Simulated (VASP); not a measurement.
# Y2H2CO2 in VASP: notebook

The runs below take Y2H2CO2 through single point, with PBE+D4.

Everything below comes from runs of VASP 6.6.1. Logs are shortened: lines on timing, memory, paths and dates and some standing lists are left out, and cuts for length are marked.

### Step 1. The cell of the first run

The cell holds a slab with vacuum, 7 atoms: a = 3.565 Å, b = 3.565 Å, c = 25.272 Å, α = 90.00°, β = 90.00°, γ = 120.00°.

### Step 2. Single point, PBE+D4

INCAR reads:

```
PREC     = Accurate       # precision mode
ENCUT    = 520            # plane-wave cutoff, eV
EDIFF    = 1E-6           # SCF threshold, eV
ISMEAR   = -1             # smearing method
SIGMA    = 0.05           # smearing width, eV
LREAL    = False          # projectors in reciprocal space
LASPH    = True           # aspherical terms in the spheres
NELM     = 100            # most SCF steps
ALGO     = Normal         # electronic algorithm
ISIF     = 2              # what is computed and relaxed
LWAVE    = False          # write WAVECAR
LCHARG   = False          # write CHGCAR
LDIPOL   = True         
IDIPOL   = 3            
DIPOL    = 0.5 0.5 0.500
GGA      = PE             # functional
IVDW     = 13             # dispersion correction
EFIELD   = 0.05         
NBANDS   = 29             # bands
```

KPOINTS reads:

```
regular mesh
0
Gamma
  18 18 1
```

POSCAR reads:

```
Y2H2CO2
1.0
    3.5649762143      0.0000000000      0.0000000000
   -1.7824881071      3.0873599655      0.0000000000
    0.0000000000      0.0000000000     25.2723288799
H O Y C
2 2 2 1
Direct
    0.3333333333      0.6666666667      0.3561207217
    0.6666666667      0.3333333333      0.6438792783
    0.3333333333      0.6666666667      0.3944399675
    0.6666666667      0.3333333333      0.6055600325
    0.6666666667      0.3333333333      0.4457463914
    0.3333333333      0.6666666667      0.5542536086
    0.0000000000      0.0000000000      0.5000000000
```

Potentials or basis: VASP PAW PBE potentials, release 64 (H, O, Y_sv, C).

Launch:

```console
$ cat potpaw_PBE.64/H/POTCAR potpaw_PBE.64/O/POTCAR potpaw_PBE.64/Y_sv/POTCAR potpaw_PBE.64/C/POTCAR > POTCAR
$ mpirun -np 1 vasp_std > vasp.out
```

OUTCAR:

```text
PREC = Accurate
   ENCUT = 520
   EDIFF = 1E-6
   ISMEAR = -1
   LREAL = False
   LASPH = True
   NELM = 100
   ISIF = 2
   GGA = PE
   IVDW = 13

 ion  position               nearest neighbor table
   1  0.333  0.667  0.356-   3 0.97
   2  0.667  0.333  0.644-   4 0.97
   3  0.333  0.667  0.394-   1 0.97   5 2.43   5 2.43   5 2.43
   4  0.667  0.333  0.606-   2 0.97   6 2.43   6 2.43   6 2.43
   5  0.667  0.333  0.446-   3 2.43   3 2.43   3 2.43   7 2.47   7 2.47   7 2.47   6 3.43   6 3.43
                             6 3.43
   6  0.333  0.667  0.554-   4 2.43   4 2.43   4 2.43   7 2.47   7 2.47   7 2.47   5 3.43   5 3.43
                             5 3.43
   7  0.000  0.000  0.500-   5 2.47   6 2.47   5 2.47   6 2.47   5 2.47   6 2.47

  LATTYP: Found a hexagonal cell.
 ALAT       =     3.5649762143
 C/A-ratio  =     7.0890596068

  Lattice vectors:

 A1 = (   3.5649762143,   0.0000000000,   0.0000000000)
 A2 = (  -1.7824881071,   3.0873599655,   0.0000000000)
 A3 = (   0.0000000000,   0.0000000000,  25.2723288799)

Analysis of symmetry for initial positions (statically):
=====================================================================
 Subroutine PRICEL returns:
 Original cell was already a primitive cell.

 Routine SETGRP: Setting up the symmetry group for a
 hexagonal supercell.

 Subroutine GETGRP returns: Found 12 space group operations
 (whereof 12 operations were pure point group operations)
 out of a pool of 24 trial point group operations.

The static configuration has the point symmetry D_3d.

Analysis of symmetry for dynamics (positions and initial velocities):
=====================================================================
 An external electric field (EFIELD) may reduce the allowed symmetry operations
 Subroutine PRICEL returns:
 Original cell was already a primitive cell.

 Routine SETGRP: Setting up the symmetry group for a
 hexagonal supercell.

 Subroutine GETGRP returns: Found  6 space group operations
 (whereof  6 operations were pure point group operations)
 out of a pool of 24 trial point group operations.

The dynamic configuration has the point symmetry C_3v.

 Subroutine INISYM returns: Found  6 space group operations
 (whereof  6 operations are pure point group operations),
 and found     1 'primitive' translations

----------------------------------------------------------------------------------------

                                     Primitive cell

  volume of cell :     278.1565

  direct lattice vectors                    reciprocal lattice vectors
     3.564976214  0.000000000  0.000000000     0.280506780  0.161950665  0.000000000
    -1.782488107  3.087359966  0.000000000     0.000000000  0.323901330  0.000000000
     0.000000000  0.000000000 25.272328880     0.000000000  0.000000000  0.039568969

  length of vectors
     3.564976214  3.564976214 25.272328880     0.323901330  0.323901330  0.039568969

  position of ions in fractional coordinates (direct lattice)
     0.333333333  0.666666667  0.356120722
     0.666666667  0.333333333  0.643879278
     0.333333333  0.666666667  0.394439967
     0.666666667  0.333333333  0.605560033
     0.666666667  0.333333333  0.445746391
     0.333333333  0.666666667  0.554253609
     0.000000000  0.000000000  0.500000000

  ion indices of the primitive-cell ions
   primitive index   ion index
                 1           1
                 2           2
                 3           3
                 4           4
                 5           5
                 6           6
                 7           7

----------------------------------------------------------------------------------------

 KPOINTS: regular mesh

Automatic generation of k-mesh.
 Grid dimensions read from file:
 generate k-points for:   18   18    1

 Generating k-lattice:

  Cartesian coordinates                     Fractional coordinates (reciprocal lattice)
     0.015583710  0.008997259  0.000000000     0.055555556 -0.000000000  0.000000000
     0.000000000  0.017994518  0.000000000     0.000000000  0.055555556  0.000000000
     0.000000000  0.000000000  0.039568969     0.000000000  0.000000000  1.000000000

  Length of vectors
     0.017994518  0.017994518  0.039568969

  Shift w.r.t. Gamma in fractional coordinates (k-lattice)
     0.000000000  0.000000000  0.000000000

 Subroutine IBZKPT returns following result:
 ===========================================

 Found     37 irreducible k-points:

 Following reciprocal coordinates:
            Coordinates               Weight
  0.000000  0.000000  0.000000      1.000000
  0.055556  0.000000  0.000000      6.000000
  0.111111  0.000000  0.000000      6.000000
  0.166667  0.000000  0.000000      6.000000
  0.222222  0.000000  0.000000      6.000000
  0.277778  0.000000  0.000000      6.000000
[... 16 lines left out ...]
  0.333333  0.111111  0.000000     12.000000
  0.388889  0.111111  0.000000     12.000000
 [... further k-points ...]
   k-points           NKPTS =     37   k-points in BZ     NKDIM =     37   number of bands    NBANDS=     29
   number of dos      NEDOS =    301   number of ions     NIONS =      7
   total plane-waves  NPLWV = 150528
   dimension x,y,z NGX =    28 NGY =   28 NGZ =  192
   dimension x,y,z NGXF=    56 NGYF=   56 NGZF=  384
   ions per type =               2   2   2   1
   NGX,Y,Z   is equivalent  to a cutoff of  13.06, 13.06, 12.63 a.u.
   NGXF,Y,Z  is equivalent  to a cutoff of  26.11, 26.11, 25.26 a.u.
 SYSTEM =  unknown system
   PREC   = accura    normal or accurate (medium, high low for compatibility)
   ISTART =      0    job   : 0-new  1-cont  2-samecut
   ICHARG =      2    charge: 1-file 2-atom 10-const
   ISPIN  =      1    spin polarized calculation?
   LNONCOLLINEAR =      F non collinear calculations
   LSORBIT =      F    spin-orbit coupling
   LASPH  =      T    aspherical Exc in radial PAW
   ENCUT  =  520.0 eV  38.22 Ry    6.18 a.u.   6.63  6.63 46.99*2*pi/ulx,y,z
   NELM   =    100;   NELMIN=  2; NELMDL= -5     # of ELM steps
   EDIFF  = 0.1E-05   stopping-criterion for ELM
   LREAL  =      F    real-space projection
   EDIFFG = 0.1E-04   stopping-criterion for IOM
   NSW    =      0    number of steps for IOM
   IBRION =     -1    ionic relax: 0-MD 1-quasi-New 2-CG
   NFREE  =      0    steps in history (QN), initial steepest desc. (CG)
   ISIF   =      2    stress and relaxation
   ISYM   =      2    0-nonsym 1-usesym 2-fastsym
   POTIM  = 0.5000    time-step for ionic-motion
   TEBEG  =    0.0;   TEEND  =   0.0 temperature during run
   PSTRESS=    0.0 pullay stress
   NELECT =      40.0000    total number of electrons
   NUPDOWN=      -1.0000    fix difference up-down
   EMIN   =  10.00;   EMAX   =-10.00  energy-range for DOS
   EFERMI =   0.00;   METHOD = LEGACY
   ISMEAR =    -1;   SIGMA  =   0.05  broadening in eV -4-tet -1-fermi 0-gaus
   EFERMI_NEDOS =   21; number of points for ismear=-14 and -15
   IALGO  =     38    algorithm
   IMIX   =      4    mixing-type and parameters
     AMIX     =   0.40;   BMIX     =  1.00
     AMIX_MAG =   1.60;   BMIX_MAG =  1.00
  volume/ion in A,a.u.               =      39.74       268.16
  Fermi-wavevector in a.u.,A,eV,Ry     =   0.857693  1.620804 10.008949  0.735637
  Thomas-Fermi vector in A             =   1.974785
   LORBIT       =      0    0 simple, 1 ext, 2 COOP (PROOUT), +10 PAW based schemes
   GGA     = PE    functional components
   LHFCALC =     F    Hartree Fock is set to
   AEXX    =    0.0000 exact exchange contribution
   IVDW    =    13    specifies the selected vdW correction
   LEPSILON=     F    determine dielectric tensor
   LRPA    =     F    only Hartree local field effects (RPA)
 non-spin polarized calculation
  energy-cutoff  :      520.00
  volume of cell :      278.16
 maximum number of plane-waves:      7581
 NGX is ok and might be reduce to    28
   NGX = 13   NGY = 13   NGZ = 93

 dipolmoment           0.000000      0.000000     -0.000000 electrons x Angstroem

 number of electron      39.9999998 magnetization

 dipolmoment           0.000000      0.000000      0.024493 electrons x Angstroem

 Free energy of the ion-electron system (eV)
  ---------------------------------------------------
  ext. energy  EPLUGINS =         0.00000000
  ---------------------------------------------------
  free energy    TOTEN  =       -48.98125888 eV

  energy without entropy =      -48.98080335  energy(sigma->0) =      -48.98103112

 E-fermi :   0.1469     XC(G=0):  -3.6917

 val. band max:       -0.0975243293   @ k =   0.0000   0.0000   0.0000
 cond. band min:       0.2996126952   @ k =   0.0000   0.0000   0.0000
 fundamental gap:      0.3971370245
 Fermi energy:         0.1468837974

 k-point     1 :       0.0000    0.0000    0.0000
  band No.  band energies     occupation
      1     -41.4706      2.00000
      2     -41.4108      2.00000
      3     -22.1878      2.00000
      4     -21.8691      2.00000
      5     -21.2752      2.00000
      6     -21.2752      2.00000
[... 21 lines left out ...]
     28       3.0730      0.00000
     29       3.3215      0.00000

 k-point     2 :       0.0556    0.0000    0.0000
  band No.  band energies     occupation
      1     -41.4686      2.00000
      2     -41.4096      2.00000
      3     -22.1764      2.00000
      4     -21.8747      2.00000
      5     -21.2877      2.00000
      6     -21.2810      2.00000
[... 21 lines left out ...]
     28       3.1350      0.00000
     29       3.4421      0.00000

 k-point     3 :       0.1111    0.0000    0.0000
  band No.  band energies     occupation
      1     -41.4626      2.00000
      2     -41.4060      2.00000
      3     -22.1435      2.00000
      4     -21.8942      2.00000
      5     -21.3670      2.00000
      6     -21.3090      2.00000
[... 21 lines left out ...]
     28       3.3147      0.00000
     29       3.6256      0.00000

 k-point     4 :       0.1667    0.0000    0.0000
  band No.  band energies     occupation
      1     -41.4533      2.00000
      2     -41.4006      2.00000
      3     -22.0926      2.00000
      4     -21.9334      2.00000
      5     -21.5024      2.00000
      6     -21.3376      2.00000
[... 21 lines left out ...]
     28       3.5973      0.00000
     29       3.8631      0.00000

 k-point     5 :       0.2222    0.0000    0.0000
  band No.  band energies     occupation
      1     -41.4417      2.00000
      2     -41.3941      2.00000
      3     -22.0328      2.00000
      4     -21.9944      2.00000
      5     -21.6415      2.00000
      6     -21.3548      2.00000
[... 21 lines left out ...]
     28       3.9647      0.00000
     29       4.1807      0.00000
[... 510 lines left out ...]
     28       4.3586      0.00000
     29       4.7655      0.00000

 k-point    22 :       0.2778    0.1111    0.0000
  band No.  band energies     occupation
      1     -41.4131      2.00000
      2     -41.3805      2.00000
      3     -22.1427      2.00000
      4     -22.0154      2.00000
      5     -21.7391      2.00000
      6     -21.4582      2.00000
[... 21 lines left out ...]
     28       4.5713      0.00000
     29       4.9634      0.00000

 k-point    23 :       0.3333    0.1111    0.0000
  band No.  band energies     occupation
      1     -41.4027      2.00000
      2     -41.3770      2.00000
      3     -22.2023      2.00000
      4     -22.0728      2.00000
      5     -21.6757      2.00000
      6     -21.4919      2.00000
[... 21 lines left out ...]
     28       4.9182      0.00000
     29       5.0729      0.00000

 k-point    24 :       0.3889    0.1111    0.0000
  band No.  band energies     occupation
      1     -41.3953      2.00000
      2     -41.3753      2.00000
      3     -22.2432      2.00000
      4     -22.1130      2.00000
      5     -21.6170      2.00000
      6     -21.5138      2.00000
[... 21 lines left out ...]
     28       5.1571      0.00000
     29       5.2979      0.00000

 [... further k-points ...]

------------------------ aborting loop because EDIFF is reached ----------------------------------------

 vacuum level on the upper side and lower side of the slab       (xc-potential included)        -0.668         0.173

  DFT-D4 for vdW energy calculation

  Edisp (eV):   -0.87806

  FORCE on cell =-STRESS in cart. coord.  units (eV):
  Direction    XX          YY          ZZ          XY          YZ          ZX
  --------------------------------------------------------------------------------------
  -------------------------------------------------------------------------------------
  Total      -0.11613    -0.11613     0.15852    -0.00000     0.00000     0.00000
  in kB      -0.66893    -0.66893     0.91309    -0.00000     0.00000     0.00000
  external pressure =       -0.14 kB  Pullay stress =        0.00 kB

 VOLUME and BASIS-vectors are now :
 -----------------------------------------------------------------------------
  energy-cutoff  :      520.00
  volume of cell :      278.16
      direct lattice vectors                 reciprocal lattice vectors
     3.564976214  0.000000000  0.000000000     0.280506780  0.161950665  0.000000000
    -1.782488107  3.087359966  0.000000000     0.000000000  0.323901330  0.000000000
     0.000000000  0.000000000 25.272328880     0.000000000  0.000000000  0.039568969

 POSITION                                       TOTAL-FORCE (eV/Angst)
 -----------------------------------------------------------------------------------
     -0.00000      2.05824      9.00000         0.000000     -0.000000     -0.121660
      1.78249      1.02912     16.27233        -0.000000      0.000000      0.124972
     -0.00000      2.05824      9.96842        -0.000000      0.000000      0.127921
      1.78249      1.02912     15.30391        -0.000000     -0.000000     -0.113042
      1.78249      1.02912     11.26505         0.000000      0.000000     -0.010294
     -0.00000      2.05824     14.00728         0.000000     -0.000000     -0.020744
      0.00000      0.00000     12.63616         0.000000      0.000000      0.012846
 -----------------------------------------------------------------------------------
    total drift:                                0.000000      0.000000     -0.000146

  FREE ENERGIE OF THE ION-ELECTRON SYSTEM (eV)
  ---------------------------------------------------
  free  energy   TOTEN  =       -49.8593226938 eV

  energy  without entropy=      -49.8588671696  energy(sigma->0) =      -49.85909493

 vacuum level on the upper side and lower side of the slab         0.877         1.713
```

It took 9.3 min on 1 thread of Intel Xeon Platinum 8259CL at 2.50GHz (Skylake/Cascade Lake), shared host; peak memory 0.6 GiB.

Results:

```yaml
Free_energy: -49.8593 eV
Largest_force: 0.128 eV/Å
Band_gap_on_the_k_mesh: 0.40 eV
Dispersion_energy_per_atom: -0.125 eV
```

Forces in eV/Å, atoms in the order of the input:
```
H    0.000  0.000 -0.122
H    0.000  0.000  0.125
O    0.000  0.000  0.128
O    0.000  0.000 -0.113
Y    0.000  0.000 -0.010
Y    0.000  0.000 -0.021
C    0.000  0.000  0.013
```

Levels at points of the mesh, in eV from the valence-band top:
```tsv
k point	band 18	band 19	band 20	band 21	band 22	band 23
(0.00, 0.00, 0.00)	-1.72	0.00	0.00	0.40	0.62	1.47
(0.50, 0.00, 0.00)	-1.59	-0.62	-0.15	0.85	3.54	3.65
```

Caveat: semilocal functionals underestimate gaps, and a narrow one can read as zero.

### Step 3. Single point, PBE+D4

INCAR reads:

```
SYSTEM = Y2H2CO2
  PREC = Accurate
  ENCUT = 520
  EDIFF = 1E-6
  ISMEAR = -1
  SIGMA = 0.05
  LREAL = .False.
  LASPH = .True.
  NELM = 100
  ALGO = Normal
  ISIF = 2
  LWAVE = .False.
  LCHARG = .True.
  LDIPOL = .True.
  IDIPOL = 3
  DIPOL = 0.5 0.5 0.500
  GGA = PE
  IVDW = 13
  LELF = .True.
  LVHAR = .True.
  LVACPOTAV = .True.
  NBANDS = 29
  EFIELD = -0.1
```

KPOINTS reads:

```
regular mesh
0
Gamma
  18 18 1
  0 0 0
```

POSCAR is that of step 2.

Potentials or basis: VASP PAW PBE potentials, release 64 (H, O, Y_sv, C).

Launch:

```console
$ cat potpaw_PBE.64/H/POTCAR potpaw_PBE.64/O/POTCAR potpaw_PBE.64/Y_sv/POTCAR potpaw_PBE.64/C/POTCAR > POTCAR
$ mpirun -np 1 vasp_std > vasp.out
```

Run time: 12 min. Hardware: 1 thread of Intel Xeon Platinum 8259CL at 2.50GHz (Skylake/Cascade Lake), shared host; peak memory 0.61 GiB.

Results (log left out):

- Free energy: -49.8612 eV
- Largest force: 0.139 eV/Å
- Band gap on the k mesh: 0.32 eV
- Dispersion energy per atom: -0.125 eV

Forces on the atoms (eV/Å):
```
H    0.000  0.000 -0.127
H    0.000  0.000  0.121
O    0.000  0.000  0.110
O    0.000  0.000 -0.139
Y    0.000  0.000  0.029
Y    0.000  0.000  0.032
C    0.000  0.000 -0.025
```

Levels at points of the mesh, in eV from the valence-band top:
```
           k point  band 18  band 19  band 20  band 21  band 22  band 23
(0.00, 0.00, 0.00)    -1.72     0.00     0.00     0.32     0.69     1.27
(0.50, 0.00, 0.00)    -1.59    -0.62    -0.15     0.85     3.49     3.70
```

Caveat: semilocal functionals underestimate gaps, and a narrow one can read as zero.
